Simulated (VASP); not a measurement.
Wanted: the native input for a VASP 6.6.1 run.

| Property | Result |
| --- | --- |
| Task | single point |
| Functional | PBE |
| Dispersion | D3(BJ) |
| Potentials or basis | VASP PAW PBE potentials, release 64 (Pt, S, Se) |
| Cutoff | 520 eV |
| k mesh | 12 × 12 × 1 |
| Occupations | gaussian, width 0.1 eV |
| Spin | no spin polarisation |
| Dipole correction | yes |
| Further INCAR settings | ALGO = Fast; EDIFF = 1e-07; NBANDS = 31 |

The structure of PtSeS lies in POSCAR:

```
PtSeS
1.0
    3.4773378628      0.0000000000      0.0000000000
   -1.7386689314      3.0114629267      0.0000000000
    0.0000000000      0.0000000000     23.4142535417
Pt S Se
2 2 2
Direct
    0.0000000000      0.0000000000      0.2618712729
    0.3333333333      0.6666666667      0.5367946977
    0.3333333333      0.6666666667      0.3184866328
    0.6666666667      1.3333333333      0.5934100576
    0.3333333333      0.6666666667      0.1921906241
    0.6666666667      1.3333333333      0.4671140488
```

The cell was built by a generator and needn't be a form met in nature.

The cell isn't the ideal one: upper layer slid by (2/6, 4/6) of the cell.

These files were run (other wordings do the same):

INCAR

```
SYSTEM = PtSeS
PREC = Accurate
ENCUT = 520
EDIFF = 1E-7
ISMEAR = 0
SIGMA = 0.1
LREAL = .False.
LASPH = .True.
NELM = 100
ALGO = Fast
ISIF = 2
LWAVE = .False.
LCHARG = .False.
LDIPOL = .True.
IDIPOL = 3
DIPOL = 0.5 0.5 0.395
GGA = PE
IVDW = 12
NBANDS = 31
```

KPOINTS

```
regular mesh
0
Gamma
  12 12 1
  0 0 0
```

Potentials or basis: VASP PAW PBE potentials, release 64 (Pt, S, Se).

The run is started by

```sh
$ cat potpaw_PBE.64/Pt/POTCAR potpaw_PBE.64/S/POTCAR potpaw_PBE.64/Se/POTCAR > POTCAR
$ mpirun -np 1 vasp_std > vasp.out
```

It gave:

The largest force is 0.325 eV/Å, the band gap on the k mesh is none (metal or under the smearing width) and the dispersion energy per atom is -0.341 eV.

Run time: 5.6 min on 1 thread of Intel(R) Xeon(R) Platinum 8488C (Sapphire Rapids), with other jobs on the host, peak memory 0.45 GiB.
